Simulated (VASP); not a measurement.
Wanted: the native input for a VASP 6.6.1 run.

* Task: single point
* Functional: PBE
* Dispersion: D3(BJ)
* Potentials or basis: VASP PAW PBE potentials, release 64 (Sn_d, Cl)
* Cutoff: 520 eV
* k mesh: 6 × 6 × 1
* Occupations: gaussian, width 0.1 eV
* Spin: no spin polarisation
* Dipole correction: yes
* Further INCAR settings: ALGO = Normal; EDIFF = 1e-06; NBANDS = 21

The structure of SnCl2 lies in POSCAR:

```
SnCl2
1.0
    3.1168738400      0.0000000000      0.0000000000
   -1.5584369200      2.6992919258      0.0000000000
    0.0000000000      0.0000000000     32.0000000000
Sn Cl
1 2
Direct
    0.0000000000      0.0000000000      0.5000000000
    0.3333333333      0.6666666667      0.5457217045
    0.3333333333      0.6666666667      0.4542782955
```

The cell was built by a generator and needn't be a form met in nature.

These files were run (other wordings do the same):

INCAR

```
PREC = Accurate ; ENCUT = 520
EDIFF = 1E-6 ; ISMEAR = 0
SIGMA = 0.1 ; LREAL = False
LASPH = True ; NELM = 100
ALGO = Normal ; ISIF = 2
LWAVE = False ; LCHARG = True
LDIPOL = True ; IDIPOL = 3
DIPOL = 0.5 0.5 0.500 ; GGA = PE
IVDW = 12 ; LELF = True
LVHAR = True ; LVACPOTAV = True
NBANDS = 21
```

KPOINTS

```
regular mesh
0
Gamma
  6 6 1
```

Potentials or basis: VASP PAW PBE potentials, release 64 (Sn_d, Cl).

Command:

```bash
$ cat potpaw_PBE.64/Sn_d/POTCAR potpaw_PBE.64/Cl/POTCAR > POTCAR
$ mpirun -np 1 vasp_std > vasp.out
```

Results of the run:

```json
{
  "Largest force": "9.954 eV/Å",
  "Band gap on the k mesh": "none (metal or under the smearing width)",
  "Dispersion energy per atom": "-0.281 eV",
  "Work function of the upper face": "3.57 eV",
  "Work function of the lower face": "3.57 eV"
}
```

Caveat: the k mesh is coarse (spacing up to 0.39 Å⁻¹), so the values aren't converged.

Run time: 85 s on 1 thread of Intel(R) Xeon(R) Platinum 8375C CPU @ 2.90GHz (Ice Lake), on a shared host, peak memory 0.36 GiB.
